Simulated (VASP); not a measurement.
# KSr3 (Fm-3m) in VASP: notebook

Runs on KSr3. Level: PBEsol. Tasks: single point, relaxation of cell and atoms.

Everything below comes from runs of VASP 6.6.1. Logs are shortened: lines on timing, memory, paths and dates and some standing lists are left out, and cuts for length are marked.

## (1) The cell of the first run

Symmetry: Fm-3m, No. 225, cubic system. Conventional cell: a = 9.548 Å, b = 9.548 Å, c = 9.548 Å, α = 90.00°, β = 90.00°, γ = 90.00°. Within 5.4 Å of K (site symmetry m-3m) lie 14 Sr at 4.13 to 4.77 Å. Sr (site symmetry m-3m) has 8 Sr at 4.13 Å and 6 K at 4.77 Å within 5.4 Å. Sr (site symmetry -43m) has 4 K at 4.13 Å and 10 Sr at 4.13 to 4.77 Å within 5.4 Å.

## (2) Single point, PBEsol

INCAR reads:

```
PREC = Accurate
ENCUT = 520
EDIFF = 1E-6
ISMEAR = 0
SIGMA = 0.1
LREAL = False
LASPH = True
NELM = 80
ALGO = Normal
ISIF = 2
LWAVE = False
LCHARG = False
GGA = PS
NBANDS = 28
```

KPOINTS reads:

```
Automatic mesh
0
Gamma
  5 5 5
```

POSCAR reads:

```
KSr3
1.0
    0.0000000000      4.7737809577      4.7737809577
    4.7737809577      0.0000000000      4.7737809577
    4.7737809577      4.7737809577      0.0000000000
K Sr
1 3
Direct
    0.0000000000      0.0000000000      0.0000000000
    0.5000000000      0.5000000000      0.5000000000
    0.2500000000      0.2500000000      0.2500000000
    0.7500000000      0.7500000000      0.7500000000
```

Potentials or basis: VASP PAW PBE potentials, release 64 (K_sv, Sr_sv).

On the command line:

```bash
$ cat potpaw_PBE.64/K_sv/POTCAR potpaw_PBE.64/Sr_sv/POTCAR > POTCAR
$ mpirun -np 1 vasp_std > vasp.out
```

OUTCAR:

```text
PREC = Accurate
   ENCUT = 520
   EDIFF = 1E-6
   ISMEAR = 0
   LREAL = False
   LASPH = True
   NELM = 80
   ISIF = 2
   GGA = PS

 ion  position               nearest neighbor table
   1  0.000  0.000  0.000-   4 4.13   4 4.13   4 4.13   3 4.13   4 4.13   3 4.13   3 4.13   3 4.13

   2  0.500  0.500  0.500-   3 4.13   3 4.13   3 4.13   3 4.13   4 4.13   4 4.13   4 4.13   4 4.13

   3  0.250  0.250  0.250-   1 4.13   1 4.13   1 4.13   1 4.13   2 4.13   2 4.13   2 4.13   2 4.13
                             4 4.77   4 4.77   4 4.77   4 4.77   4 4.77   4 4.77
   4  0.750  0.750  0.750-   2 4.13   2 4.13   2 4.13   1 4.13   2 4.13   1 4.13   1 4.13   1 4.13
                             3 4.77   3 4.77   3 4.77   3 4.77   3 4.77   3 4.77

  LATTYP: Found a face centered cubic cell.
 ALAT       =     9.5475619154

  Lattice vectors:

 A1 = (   0.0000000000,   4.7737809577,   4.7737809577)
 A2 = (   4.7737809577,   0.0000000000,   4.7737809577)
 A3 = (   4.7737809577,   4.7737809577,   0.0000000000)

Analysis of symmetry for initial positions (statically):
=====================================================================
 Subroutine PRICEL returns:
 Original cell was already a primitive cell.

 Routine SETGRP: Setting up the symmetry group for a
 face centered cubic supercell.

 Subroutine GETGRP returns: Found 48 space group operations
 (whereof 48 operations were pure point group operations)
 out of a pool of 48 trial point group operations.

The static configuration has the point symmetry O_h .

Analysis of symmetry for dynamics (positions and initial velocities):
=====================================================================
 Subroutine PRICEL returns:
 Original cell was already a primitive cell.

 Routine SETGRP: Setting up the symmetry group for a
 face centered cubic supercell.

 Subroutine GETGRP returns: Found 48 space group operations
 (whereof 48 operations were pure point group operations)
 out of a pool of 48 trial point group operations.

The dynamic configuration has the point symmetry O_h .

 Subroutine INISYM returns: Found 48 space group operations
 (whereof 48 operations are pure point group operations),
 and found     1 'primitive' translations

----------------------------------------------------------------------------------------

                                     Primitive cell

  volume of cell :     217.5792

  direct lattice vectors                    reciprocal lattice vectors
     0.000000000  4.773780958  4.773780958    -0.104738781  0.104738781  0.104738781
     4.773780958  0.000000000  4.773780958     0.104738781 -0.104738781  0.104738781
     4.773780958  4.773780958  0.000000000     0.104738781  0.104738781 -0.104738781

  length of vectors
     6.751145774  6.751145774  6.751145774     0.181412891  0.181412891  0.181412891

  position of ions in fractional coordinates (direct lattice)
     0.000000000  0.000000000  0.000000000
     0.500000000  0.500000000  0.500000000
     0.250000000  0.250000000  0.250000000
     0.750000000  0.750000000  0.750000000

  ion indices of the primitive-cell ions
   primitive index   ion index
                 1           1
                 2           2
                 3           3
                 4           4

----------------------------------------------------------------------------------------

 KPOINTS: Automatic mesh

Automatic generation of k-mesh.
 Grid dimensions read from file:
 generate k-points for:    5    5    5

 Generating k-lattice:

  Cartesian coordinates                     Fractional coordinates (reciprocal lattice)
    -0.020947756  0.020947756  0.020947756     0.200000000  0.000000000  0.000000000
     0.020947756 -0.020947756  0.020947756     0.000000000  0.200000000  0.000000000
     0.020947756  0.020947756 -0.020947756     0.000000000  0.000000000  0.200000000

  Length of vectors
     0.036282578  0.036282578  0.036282578

  Shift w.r.t. Gamma in fractional coordinates (k-lattice)
     0.000000000  0.000000000  0.000000000

 Subroutine IBZKPT returns following result:
 ===========================================

 Found     10 irreducible k-points:

 Following reciprocal coordinates:
            Coordinates               Weight
  0.000000  0.000000  0.000000      1.000000
  0.200000  0.000000  0.000000      8.000000
  0.400000  0.000000  0.000000      8.000000
  0.200000  0.200000  0.000000      6.000000
  0.400000  0.200000  0.000000     24.000000
 -0.400000  0.200000  0.000000     24.000000
 -0.200000  0.200000  0.000000     12.000000
  0.400000  0.400000  0.000000      6.000000
 -0.400000  0.400000  0.000000     12.000000
 -0.400000  0.400000  0.200000     24.000000
   k-points           NKPTS =     10   k-points in BZ     NKDIM =     10   number of bands    NBANDS=     28
   number of dos      NEDOS =    301   number of ions     NIONS =      4
   total plane-waves  NPLWV = 125000
   dimension x,y,z NGX =    50 NGY =   50 NGZ =   50
   dimension x,y,z NGXF=   100 NGYF=  100 NGZF=  100
   ions per type =               1   3
   NGX,Y,Z   is equivalent  to a cutoff of  12.31, 12.31, 12.31 a.u.
   NGXF,Y,Z  is equivalent  to a cutoff of  24.62, 24.62, 24.62 a.u.
 SYSTEM =  unknown system
   PREC   = accura    normal or accurate (medium, high low for compatibility)
   ISTART =      0    job   : 0-new  1-cont  2-samecut
   ICHARG =      2    charge: 1-file 2-atom 10-const
   ISPIN  =      1    spin polarized calculation?
   LNONCOLLINEAR =      F non collinear calculations
   LSORBIT =      F    spin-orbit coupling
   LASPH  =      T    aspherical Exc in radial PAW
   ENCUT  =  520.0 eV  38.22 Ry    6.18 a.u.  12.55 12.55 12.55*2*pi/ulx,y,z
   NELM   =     80;   NELMIN=  2; NELMDL= -5     # of ELM steps
   EDIFF  = 0.1E-05   stopping-criterion for ELM
   LREAL  =      F    real-space projection
   EDIFFG = 0.1E-04   stopping-criterion for IOM
   NSW    =      0    number of steps for IOM
   IBRION =     -1    ionic relax: 0-MD 1-quasi-New 2-CG
   NFREE  =      0    steps in history (QN), initial steepest desc. (CG)
   ISIF   =      2    stress and relaxation
   ISYM   =      2    0-nonsym 1-usesym 2-fastsym
   POTIM  = 0.5000    time-step for ionic-motion
   TEBEG  =    0.0;   TEEND  =   0.0 temperature during run
   PSTRESS=    0.0 pullay stress
   NELECT =      39.0000    total number of electrons
   NUPDOWN=      -1.0000    fix difference up-down
   EMIN   =  10.00;   EMAX   =-10.00  energy-range for DOS
   EFERMI =   0.00;   METHOD = LEGACY
   ISMEAR =     0;   SIGMA  =   0.10  broadening in eV -4-tet -1-fermi 0-gaus
   EFERMI_NEDOS =   21; number of points for ismear=-14 and -15
   IALGO  =     38    algorithm
   IMIX   =      4    mixing-type and parameters
     AMIX     =   0.40;   BMIX     =  1.00
     AMIX_MAG =   1.60;   BMIX_MAG =  1.00
  volume/ion in A,a.u.               =      54.39       367.07
  Fermi-wavevector in a.u.,A,eV,Ry     =   0.923047  1.744306 11.592382  0.852016
  Thomas-Fermi vector in A             =   2.048641
   LORBIT       =      0    0 simple, 1 ext, 2 COOP (PROOUT), +10 PAW based schemes
   GGA     = PS    functional components
   LHFCALC =     F    Hartree Fock is set to
   AEXX    =    0.0000 exact exchange contribution
   IVDW    =     0    specifies the selected vdW correction
   LEPSILON=     F    determine dielectric tensor
   LRPA    =     F    only Hartree local field effects (RPA)
 non-spin polarized calculation
 Gauss-broadening in eV      SIGMA  =   0.10
  energy-cutoff  :      520.00
  volume of cell :      217.58
 maximum number of plane-waves:      5961
 NGX is ok and might be reduce to    50
   NGX = 25   NGY = 25   NGZ = 25

 number of electron      39.0000000 magnetization

 Free energy of the ion-electron system (eV)
  ---------------------------------------------------
  ext. energy  EPLUGINS =         0.00000000
  ---------------------------------------------------
  free energy    TOTEN  =        -6.22665296 eV

  energy without entropy =       -6.20810944  energy(sigma->0) =       -6.21738120

 E-fermi :   1.2323     XC(G=0):  -7.2482

 val. band max:        1.2172389525   @ k =   0.2000   0.2000   0.0000
 cond. band min:       1.2503732580   @ k =   0.2000   0.2000   0.0000
 fundamental gap:      0.0331343055
 Fermi energy:         1.2323424760

 k-point     1 :       0.0000    0.0000    0.0000
  band No.  band energies     occupation
      1     -35.4953      2.00000
      2     -35.4918      2.00000
      3     -35.3459      2.00000
      4     -29.8147      2.00000
      5     -17.4978      2.00000
      6     -17.4978      2.00000
[... 20 lines left out ...]
     27       4.0629      0.00000
     28       4.0648      0.00000

 k-point     2 :       0.2000    0.0000    0.0000
  band No.  band energies     occupation
      1     -35.4948      2.00000
      2     -35.4921      2.00000
      3     -35.3461      2.00000
      4     -29.8147      2.00000
      5     -17.5078      2.00000
      6     -17.5032      2.00000
[... 20 lines left out ...]
     27       3.8006      0.00000
     28       3.8023      0.00000

 k-point     3 :       0.4000    0.0000    0.0000
  band No.  band energies     occupation
      1     -35.4938      2.00000
      2     -35.4928      2.00000
      3     -35.3464      2.00000
      4     -29.8147      2.00000
      5     -17.5087      2.00000
      6     -17.5087      2.00000
[... 20 lines left out ...]
     27       3.2034      0.00000
     28       3.2034      0.00000

 k-point     4 :       0.2000    0.2000    0.0000
  band No.  band energies     occupation
      1     -35.4947      2.00000
      2     -35.4922      2.00000
      3     -35.3461      2.00000
      4     -29.8147      2.00000
      5     -17.5141      2.00000
      6     -17.5141      2.00000
[... 144 lines left out ...]
     27       3.4658      0.00000
     28       3.4658      0.00000

 k-point     9 :      -0.4000    0.4000    0.0000
  band No.  band energies     occupation
      1     -35.4935      2.00000
      2     -35.4929      2.00000
      3     -35.3466      2.00000
      4     -29.8148      2.00000
      5     -17.5273      2.00000
      6     -17.5260      2.00000
[... 20 lines left out ...]
     27       3.2108      0.00000
     28       3.7546      0.00000

 k-point    10 :      -0.4000    0.4000    0.2000
  band No.  band energies     occupation
      1     -35.4935      2.00000
      2     -35.4930      2.00000
      3     -35.3466      2.00000
      4     -29.8148      2.00000
      5     -17.5287      2.00000
      6     -17.5110      2.00000
[... 20 lines left out ...]
     27       3.2076      0.00000
     28       3.6617      0.00000

------------------------ aborting loop because EDIFF is reached ----------------------------------------

  FORCE on cell =-STRESS in cart. coord.  units (eV):
  Direction    XX          YY          ZZ          XY          YZ          ZX
  --------------------------------------------------------------------------------------
  -------------------------------------------------------------------------------------
  Total        0.3108481      0.3108481      0.3108481     -0.0000000     -0.0000000      0.0000000
  in kB        2.2889762      2.2889762      2.2889762     -0.0000000     -0.0000000      0.0000000
  external PRESSURE =       2.2889762 kB  Pullay stress =       0.0000000 kB

 VOLUME and BASIS-vectors are now :
 -----------------------------------------------------------------------------
  energy-cutoff  :      520.00
  volume of cell :      217.58
      direct lattice vectors                 reciprocal lattice vectors
     0.000000000  4.773780958  4.773780958    -0.104738781  0.104738781  0.104738781
     4.773780958  0.000000000  4.773780958     0.104738781 -0.104738781  0.104738781
     4.773780958  4.773780958  0.000000000     0.104738781  0.104738781 -0.104738781

 POSITION                                       TOTAL-FORCE (eV/Angst)
 -----------------------------------------------------------------------------------
      0.00000      0.00000      0.00000        -0.000000      0.000000     -0.000000
      4.77378      4.77378      4.77378        -0.000000      0.000000      0.000000
      2.38689      2.38689      2.38689         0.000000      0.000000      0.000000
      7.16067      7.16067      7.16067        -0.000000     -0.000000     -0.000000
 -----------------------------------------------------------------------------------
    total drift:                               -0.000000     -0.000000     -0.000000

  FREE ENERGIE OF THE ION-ELECTRON SYSTEM (eV)
  ---------------------------------------------------
  free  energy   TOTEN  =        -6.2266529598 eV

  energy  without entropy=       -6.2081094445  energy(sigma->0) =       -6.21738120
```

Run time: 34 s. Hardware: 1 thread of Intel Xeon 6975P-C (Granite Rapids), shared host; peak memory 0.36 GiB.

What came out:

| Item | Value |
| --- | --- |
| Free energy | -6.2267 eV |
| Pressure | 0.2 GPa |
| Band gap on the k mesh | zero (an odd number of electrons rules out a gap without spin polarisation) |

Caveat: the PAW data sets were made with another functional, which shifts forces and pressure a little.

## (3) Single point, PBEsol

This run uses another cell than the first one, of 55.50 Å³/atom.

INCAR reads:

```
SYSTEM = KSr3
ALGO = Normal ; EDIFF = 1E-6
ENCUT = 520 ; GGA = PS
ISIF = 2 ; ISMEAR = 0
LASPH = .True. ; LCHARG = .False.
LREAL = .False. ; LWAVE = .False.
NBANDS = 28 ; NELM = 100
PREC = Accurate ; SIGMA = 0.1
```

KPOINTS reads:

```
k-points
0
Gamma
  5 5 5
  0 0 0
```

POSCAR reads:

```
KSr3
1.0
    0.0000000000      4.8060372129      4.8060372129
    4.8060372129      0.0000000000      4.8060372129
    4.8060372129      4.8060372129      0.0000000000
K Sr
1 3
Direct
    0.0000000000      0.0000000000      0.0000000000
    0.5000000000      0.5000000000      0.5000000000
    0.2500000000      0.2500000000      0.2500000000
    0.7500000000      0.7500000000      0.7500000000
```

Potentials or basis: VASP PAW PBE potentials, release 64 (K_sv, Sr_sv).

On the command line:

```bash
$ cat potpaw_PBE.64/K_sv/POTCAR potpaw_PBE.64/Sr_sv/POTCAR > POTCAR
$ mpirun -np 1 vasp_std > vasp.out
```

OUTCAR:

```text
SYSTEM = KSr3
   EDIFF = 1E-6
   ENCUT = 520
   GGA = PS
   ISIF = 2
   ISMEAR = 0
   LASPH = .True.
   LREAL = .False.
   NELM = 100
   PREC = Accurate

 ion  position               nearest neighbor table
   1  0.000  0.000  0.000-   4 4.16   4 4.16   4 4.16   3 4.16   4 4.16   3 4.16   3 4.16   3 4.16

   2  0.500  0.500  0.500-   3 4.16   3 4.16   3 4.16   3 4.16   4 4.16   4 4.16   4 4.16   4 4.16

   3  0.250  0.250  0.250-   1 4.16   1 4.16   1 4.16   1 4.16   2 4.16   2 4.16   2 4.16   2 4.16
[... 497 lines left out ...]
  Direction    XX          YY          ZZ          XY          YZ          ZX
  --------------------------------------------------------------------------------------
  -------------------------------------------------------------------------------------
  Total        0.0163018      0.0163018      0.0163018      0.0000000      0.0000000     -0.0000000
  in kB        0.1176396      0.1176396      0.1176396      0.0000000      0.0000000     -0.0000000
  external PRESSURE =       0.1176396 kB  Pullay stress =       0.0000000 kB

 VOLUME and BASIS-vectors are now :
 -----------------------------------------------------------------------------
  energy-cutoff  :      520.00
  volume of cell :      222.02
      direct lattice vectors                 reciprocal lattice vectors
     0.000000000  4.806037213  4.806037213    -0.104035815  0.104035815  0.104035815
     4.806037213  0.000000000  4.806037213     0.104035815 -0.104035815  0.104035815
     4.806037213  4.806037213  0.000000000     0.104035815  0.104035815 -0.104035815

 POSITION                                       TOTAL-FORCE (eV/Angst)
 -----------------------------------------------------------------------------------
      0.00000      0.00000      0.00000         0.000000     -0.000000      0.000000
      4.80604      4.80604      4.80604         0.000000     -0.000000      0.000000
      2.40302      2.40302      2.40302         0.000000      0.000000      0.000000
      7.20906      7.20906      7.20906        -0.000000     -0.000000     -0.000000
 -----------------------------------------------------------------------------------
    total drift:                                0.000000      0.000000     -0.000000

  FREE ENERGIE OF THE ION-ELECTRON SYSTEM (eV)
  ---------------------------------------------------
  free  energy   TOTEN  =        -6.2301638782 eV

  energy  without entropy=       -6.2119580783  energy(sigma->0) =       -6.22106098
```

Wall time 43 s (1 thread of Intel Xeon 6975P-C (Granite Rapids), shared host); peak memory 0.4 GiB.

Results:

| Quantity | Value |
| --- | --- |
| Free energy | -6.2302 eV |
| Pressure | 0.0 GPa |
| Band gap on the k mesh | zero (an odd number of electrons rules out a gap without spin polarisation) |

Caveat: the PAW data sets were made with another functional, which shifts forces and pressure a little.

[end of part 1 of 2]
